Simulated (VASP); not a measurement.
Method: LDA (Ceperley-Alder, Perdew-Zunger), VASP's LDA PAW potentials (set 64) (plane waves; VASP).

Input for VASP

File POSCAR:
```
W
1
   -1.5918232848     1.5918232848     1.5918232848
    1.5918232848    -1.5918232848     1.5918232848
    1.5918232848     1.5918232848    -1.5918232848
W
1
Direct
  1.0000000000   1.0000000000   1.0000000000
```

**INCAR**
```
# general
SYSTEM  = W
PREC    = Accurate
ENCUT   = 400
LREAL   = .False.
LASPH   = .True.

# electronic loop
EDIFF   = 1E-8
NELM    = 100
ALGO    = Normal
LMAXMIX = 6

# smearing
ISMEAR  = 1
SIGMA   = 0.1

# ions
IBRION  = 1
NSW     = 30
ISIF    = 2
EDIFFG  = -0.001

# output
LWAVE   = .False.
LCHARG  = .False.
```

**KPOINTS**
```
Automatic mesh
0
Gamma
14 14 14
0 0 0
```

POTCAR, in this order: W_sv (LDA.64 set). Program: vasp_std.

Output

OUTCAR:
```
 ion  position               nearest neighbor table
   1  0.000  0.000  0.000-
  LATTYP: Found a body centered cubic cell.
 ALAT       =     3.1836465696
 Subroutine PRICEL returns:
 Original cell was already a primitive cell.
 Subroutine GETGRP returns: Found 48 space group operations
The static configuration has the point symmetry O_h .
The dynamic configuration has the point symmetry O_h .
 Subroutine INISYM returns: Found 48 space group operations
 Subroutine IBZKPT returns following result:
 Found    104 irreducible k-points:

 Following reciprocal coordinates:
            Coordinates               Weight
  0.000000  0.000000  0.000000      1.000000
  0.071429  0.000000  0.000000     12.000000
  0.142857  0.000000  0.000000     12.000000
  0.214286  0.000000  0.000000     12.000000
  0.285714  0.000000  0.000000     12.000000
  0.357143  0.000000  0.000000     12.000000
  0.428571  0.000000  0.000000     12.000000
  0.500000  0.000000  0.000000      6.000000
  0.071429  0.071429  0.000000     24.000000
  0.142857  0.071429 -0.000000     48.000000
  0.214286  0.071429  0.000000     48.000000
  0.285714  0.071429  0.000000     48.000000
  0.357143  0.071429  0.000000     48.000000
  0.428571  0.071429 -0.000000     48.000000
  0.142857  0.142857  0.000000     24.000000
  0.214286  0.142857  0.000000     48.000000
  0.285714  0.142857 -0.000000     48.000000
  0.357143  0.142857  0.000000     48.000000
  0.428571  0.142857 -0.000000     24.000000
  0.214286  0.214286  0.000000     24.000000
  0.285714  0.214286 -0.000000     48.000000
  0.357143  0.214286  0.000000     48.000000
  0.285714  0.285714  0.000000     24.000000
  0.357143  0.285714  0.000000     24.000000
  0.071429  0.071429  0.071429      8.000000
...
```

File OSZICAR:
```
       N       E                     dE             d eps       ncg     rms          rms(c)
DAV:   1     0.664761573137E+02    0.66476E+02   -0.68522E+03  2312   0.122E+03
DAV:   2    -0.133874414216E+02   -0.79864E+02   -0.76977E+02  2447   0.298E+02
DAV:   3    -0.147733252745E+02   -0.13859E+01   -0.13640E+01  2599   0.396E+01
DAV:   4    -0.147802381854E+02   -0.69129E-02   -0.69125E-02  2456   0.309E+00
DAV:   5    -0.147802935124E+02   -0.55327E-04   -0.55328E-04  2582   0.277E-01    0.204E+01
DAV:   6    -0.142218511809E+02    0.55844E+00   -0.64396E-01  2432   0.102E+01    0.784E+00
DAV:   7    -0.140761598831E+02    0.14569E+00   -0.31076E-01  2528   0.655E+00    0.623E-01
DAV:   8    -0.140702531663E+02    0.59067E-02   -0.41816E-03  2357   0.100E+00    0.858E-02
DAV:   9    -0.140701385506E+02    0.11462E-03   -0.12570E-04  2590   0.129E-01    0.396E-02
DAV:  10    -0.140701422896E+02   -0.37391E-05   -0.54201E-06  2462   0.305E-02    0.151E-02
DAV:  11    -0.140701421454E+02    0.14426E-06   -0.53717E-07  2522   0.712E-03    0.859E-04
DAV:  12    -0.140701421459E+02   -0.53251E-09   -0.45464E-09  1536   0.737E-04
   1 F= -.14070142E+02 E0= -.14069755E+02  d E =-.140701E+02
```

### OUTCAR
```
------------------------ aborting loop because EDIFF is reached ----------------------------------------
  FORCE on cell =-STRESS in cart. coord.  units (eV):
  Direction    XX          YY          ZZ          XY          YZ          ZX
  --------------------------------------------------------------------------------------
  Total       -1.2196632     -1.2196632     -1.2196632      0.0000000      0.0000000      0.0000000
  in kB     -121.1172359   -121.1172359   -121.1172359      0.0000000      0.0000000      0.0000000
  external PRESSURE =    -121.1172359 kB  Pullay stress =       0.0000000 kB
  volume of cell :       16.13
      direct lattice vectors                 reciprocal lattice vectors
    -1.591823285  1.591823285  1.591823285     0.000000000  0.314105218  0.314105218
     1.591823285 -1.591823285  1.591823285     0.314105218  0.000000000  0.314105218
     1.591823285  1.591823285 -1.591823285     0.314105218  0.314105218  0.000000000
 POSITION                                       TOTAL-FORCE (eV/Angst)
 -----------------------------------------------------------------------------------
      0.00000      0.00000      0.00000         0.000000      0.000000      0.000000
 -----------------------------------------------------------------------------------
    total drift:                                0.000000     -0.000000      0.000000
  FREE ENERGIE OF THE ION-ELECTRON SYSTEM (eV)
  ---------------------------------------------------
  free  energy   TOTEN  =       -14.0701421459 eV

  energy  without entropy=      -14.0689804791  energy(sigma->0) =      -14.06975492

 reached required accuracy - stopping structural energy minimisation
```
(Selected blocks of OUTCAR.)

### OUTCAR
```
 val. band max:       11.1521207427   @ k =  -0.4286   0.5000   0.2857

 cond. band min:      11.1818187961   @ k =   0.5000   0.5000   0.2857


 Fermi energy:        11.1765597696

 k-point     1 :       0.0000    0.0000    0.0000
  band No.  band energies     occupation
      1     -62.7217      2.00000
      2     -26.5537      2.00000
      3     -26.5537      2.00000
      4     -26.5537      2.00000
      5       1.6116      2.00000
      6       9.8230      2.00000
      7       9.8230      2.00000
      8       9.8230      2.00000
      9      13.1984      0.00000
     10      13.1984      0.00000
     11      25.5998      0.00000

 k-point     2 :       0.0714    0.0000    0.0000
  band No.  band energies     occupation
      1     -62.7154      2.00000
      2     -26.6197      2.00000
      3     -26.5744      2.00000
      4     -26.5540      2.00000
      5       1.8538      2.00000
      6       9.6789      2.00000
      7       9.7900      2.00000
      8      10.0563      2.00000
      9      12.9770     -0.00000
     10      13.2012      0.00000
     11      25.8008      0.00000

 k-point     3 :       0.1429    0.0000    0.0000
  band No.  band energies     occupation
      1     -62.6978      2.00000
      2     -26.8015      2.00000
      3     -26.6319      2.00000
      4     -26.5548      2.00000
      5       2.5348      2.00000
      6       9.2997      2.00000
      7       9.6298      2.00000
      8      10.7436      2.00000
      9      12.6024     -0.00000
     10      13.2269      0.00000
     11      26.2195      0.00000

 k-point     4 :       0.2143    0.0000    0.0000
  band No.  band energies     occupation
      1     -62.6722      2.00000
      2     -27.0570      2.00000
      3     -26.7140      2.00000
      4     -26.5561      2.00000
      5       3.4976      2.00000
      6       8.8045      2.00000
      7       9.3367      2.00000
      8      11.8444     -0.00000
      9      12.5121     -0.00000
...
```

Unless said otherwise, spin-orbit coupling is left out, though it shifts the bands of the heavy elements here.

The compound is W in the bcc structure. This cell is one point of a volume scan, at 1.04 of the reference volume. The start is the result of an earlier pass.
